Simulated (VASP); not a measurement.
Computed with LDA (Ceperley-Alder, Perdew-Zunger), VASP's LDA PAW potentials (set 64) (plane waves; VASP).

A VASP calculation is set up with these files.

### POSCAR
```
SnS2
11.4321270
  0.3177058338   0.0000000000   0.0000000000
 -0.1588529169   0.2751412826   0.0000000000
  0.0000000000   0.0000000000   1.0000000338
Sn S
2 4
direct
  0.3333330000   0.6666670000   0.6251152618
  0.6666670000   0.3333330000   0.1251152618
  0.6666670000   0.3333330000   0.7531827046
  0.3333330000   0.6666670000   0.2531827046
  0.0000000000   0.0000000000   0.9967020336
  0.0000000000   1.0000000000   0.4967020336
```

INCAR:
```
SYSTEM = SnS2
PREC = Accurate
ENCUT = 400
EDIFF = 1E-7
NELM = 100
ALGO = Normal
LREAL = .FALSE.
LASPH = .TRUE.
ISMEAR = -5
LMAXMIX = 4
LWAVE = .FALSE.
LCHARG = .TRUE.
LORBIT = 11
NEDOS = 601
ISIF = 2
LEFG = .TRUE.
```

### KPOINTS
```
Regular mesh
0
gamma
 8 8 3
0 0 0
```

POTCAR, in this order: Sn_d S (LDA.64 set). Program: vasp_std.

The resulting files:

**OSZICAR**
```
       N       E                     dE             d eps       ncg     rms          rms(c)
DAV:   1     0.479699427906E+03    0.47970E+03   -0.21248E+04  1268   0.177E+03
DAV:   2     0.414117631151E+02   -0.43829E+03   -0.42824E+03  1285   0.478E+02
DAV:   3    -0.276751651794E+02   -0.69087E+02   -0.67389E+02  1506   0.171E+02
DAV:   4    -0.310609497067E+02   -0.33858E+01   -0.33649E+01  1485   0.408E+01
DAV:   5    -0.311819632586E+02   -0.12101E+00   -0.12093E+00  1796   0.783E+00    0.126E+01
DAV:   6    -0.302403684377E+02    0.94159E+00   -0.20223E+00  1775   0.131E+01    0.871E+00
DAV:   7    -0.301596189194E+02    0.80750E-01   -0.77443E-01  1731   0.485E+00    0.126E+00
DAV:   8    -0.301413940694E+02    0.18225E-01   -0.11702E-01  1773   0.289E+00    0.920E-01
DAV:   9    -0.301410613739E+02    0.33270E-03   -0.63549E-03  1539   0.440E-01    0.230E-01
DAV:  10    -0.301409954299E+02    0.65944E-04   -0.89164E-04  1829   0.272E-01    0.169E-01
DAV:  11    -0.301409817709E+02    0.13659E-04   -0.18628E-04  1492   0.774E-02    0.427E-02
DAV:  12    -0.301409812636E+02    0.50722E-06   -0.92265E-06  1684   0.207E-02    0.148E-02
DAV:  13    -0.301409810121E+02    0.25154E-06   -0.58240E-06  1866   0.210E-02    0.602E-03
DAV:  14    -0.301409809946E+02    0.17536E-07   -0.41022E-07  1268   0.497E-03
   1 F= -.30140981E+02 E0= -.30140981E+02  d E =0.000000E+00
```

**OUTCAR**
```
------------------------ aborting loop because EDIFF is reached ----------------------------------------
  FORCE on cell =-STRESS in cart. coord.  units (eV):
  Direction    XX          YY          ZZ          XY          YZ          ZX
  --------------------------------------------------------------------------------------
  Total       -0.0385710     -0.0385710      0.0158291      0.0000000      0.0000000     -0.0000000
  in kB       -0.4731612     -0.4731611      0.1941797      0.0000000      0.0000000     -0.0000000
  external PRESSURE =      -0.2507142 kB  Pullay stress =       0.0000000 kB
  volume of cell :      130.61
      direct lattice vectors                 reciprocal lattice vectors
     3.632053441  0.000000000  0.000000000     0.275326345  0.158959763  0.000000000
    -1.816026720  3.145450085  0.000000000     0.000000000  0.317919526  0.000000000
     0.000000000  0.000000000 11.432127386     0.000000000  0.000000000  0.087472783
  FREE ENERGIE OF THE ION-ELECTRON SYSTEM (eV)
  ---------------------------------------------------
  free  energy   TOTEN  =       -30.1409809946 eV

  energy  without entropy=      -30.1409809946  energy(sigma->0) =      -30.14098099

 total charge

# of ion       s       p       d       tot
------------------------------------------
    1        1.041   1.088  10.152  12.281
    2        1.041   1.088  10.152  12.281
    3        1.367   2.323   0.000   3.690
    4        1.367   2.323   0.000   3.690
    5        1.366   2.322   0.000   3.688
    6        1.366   2.322   0.000   3.688
--------------------------------------------------
tot          7.547  11.466  20.304  39.317

 Electric field gradients after diagonalization (V/A^2)
 (convention: |V_zz| > |V_xx| > |V_yy|)
----------------------------------------------------------------------
 ion       V_xx      V_yy      V_zz     asymmetry (V_yy - V_xx)/ V_zz
----------------------------------------------------------------------
   1      -5.862    -5.854    11.716       0.001
   2      -5.862    -5.854    11.716       0.001
   3      21.896    21.895   -43.791       0.000
   4      21.896    21.895   -43.791       0.000
   5      22.238    22.237   -44.476       0.000
   6      22.238    22.237   -44.476       0.000
```
(Selected blocks of OUTCAR.)

The structure comes from a computed database's SnS2 entry (P6_3mc); how it stands against other phases isn't given here. It was relaxed first, which changed the volume by -10 %.
